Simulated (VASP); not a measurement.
SnF3:

```
CELL_PARAMETERS angstrom
3.51281 0.00000 0.00000
-1.75641 3.04219 0.00000
0.00000 0.00000 6.99861
ATOMIC_POSITIONS crystal
Sn 0.00000 0.00000 0.50000
F 0.50000 0.00000 0.00000
F 0.00000 0.50000 0.00000
F 0.50000 0.50000 0.00000
```

The cell was built by a generator and needn't be a form met in nature.

| Item | Value |
| --- | --- |
| Program | VASP 6.6.1 |
| Task | relaxation of cell and atoms |
| Functional | PBE |
| Potentials or basis | VASP PAW PBE potentials, release 64 (Sn_d, F) |
| Cutoff | 520 eV |
| k mesh | 7 × 7 × 3 |
| Occupations | gaussian, width 0.15 eV |
| Spin | no spin polarisation |

At the start: pressure 18.3 GPa; volume 18.70 Å³/atom.

Task: How do energy, volume and symmetry change on relaxing?

Result: Over 20 steps the energy falls by 1681.6 meV/atom and the volume is 12.79 Å³/atom (-31.6 %); space group P6/mmm (No. 191, to 0.05 Å).

Step by step:
| step | energy change (eV) | largest force (eV/Å) | pressure (GPa) | volume (Å³) |
| --- | --- | --- | --- | --- |
| 1 | 0.0000 | 0.0000 | 18.26 | 74.79 |
| 2 | -1.4218 | 0.0000 | -6.40 | 99.41 |
| 3 | -1.5015 | 0.0000 | -1.56 | 93.24 |
| 4 | -1.5035 | 0.0000 | -3.08 | 94.63 |
| 5 | -1.5041 | 0.0000 | -2.71 | 94.21 |
| 6 | -1.7557 | 0.0000 | -3.27 | 90.36 |
| 7 | -2.3942 | 0.0000 | -4.25 | 81.72 |
| 8 | -4.9808 | 0.0000 | -0.64 | 62.84 |
| 9 | 148.7966 | 0.0000 | 1724.69 | 18.38 |
| 10 | 46.6219 | 0.0000 | -2.05 | 62.03 |
| 11 | 7.5395 | 0.0000 | 18.56 | 59.85 |
| 12 | -4.7172 | 0.0000 | 30.05 | 40.10 |
| 13 | -6.5586 | 0.0000 | 8.29 | 49.69 |
| 14 | -6.6123 | 0.0000 | 11.45 | 47.82 |
| 15 | -6.6724 | 0.0000 | 3.63 | 48.09 |
| 16 | -6.6786 | 0.0000 | 5.30 | 48.04 |
| 17 | -6.7043 | 0.0000 | 3.52 | 48.91 |
| 18 | -6.7270 | 0.0000 | 0.91 | 50.80 |
| 19 | -6.7236 | 0.0000 | -1.53 | 51.61 |
| 20 | -6.7265 | 0.0000 | -0.45 | 51.15 |

Final structure:
```cif
data_structure
_symmetry_space_group_name_H-M 'P 1'
_symmetry_Int_Tables_number 1
_cell_length_a 4.3241
_cell_length_b 4.3241
_cell_length_c 3.1586
_cell_angle_alpha 90.000
_cell_angle_beta 90.000
_cell_angle_gamma 120.000
_cell_volume 51.15
loop_
_atom_site_label
_atom_site_type_symbol
_atom_site_fract_x
_atom_site_fract_y
_atom_site_fract_z
_atom_site_occupancy
Sn1 Sn 0.00000 0.00000 0.50000 1
F1 F 0.50000 0.00000 0.00000 1
F2 F 0.00000 0.50000 0.00000 1
F3 F 0.50000 0.50000 0.00000 1
```

Caveat: the volume moved by over 15 % at a fixed basis, so the end points are rough; an odd number of electrons without spin polarisation forces a metal; a magnetic or distorted state may lie lower.

Timing: the PBE cell relaxation behind this (4 atoms in its input) took 3.4 min of wall time on one MPI rank of AMD EPYC 9R45 (Zen 5). The command was `mpirun -np 1 vasp_std > vasp.out`. The host was shared with other jobs.
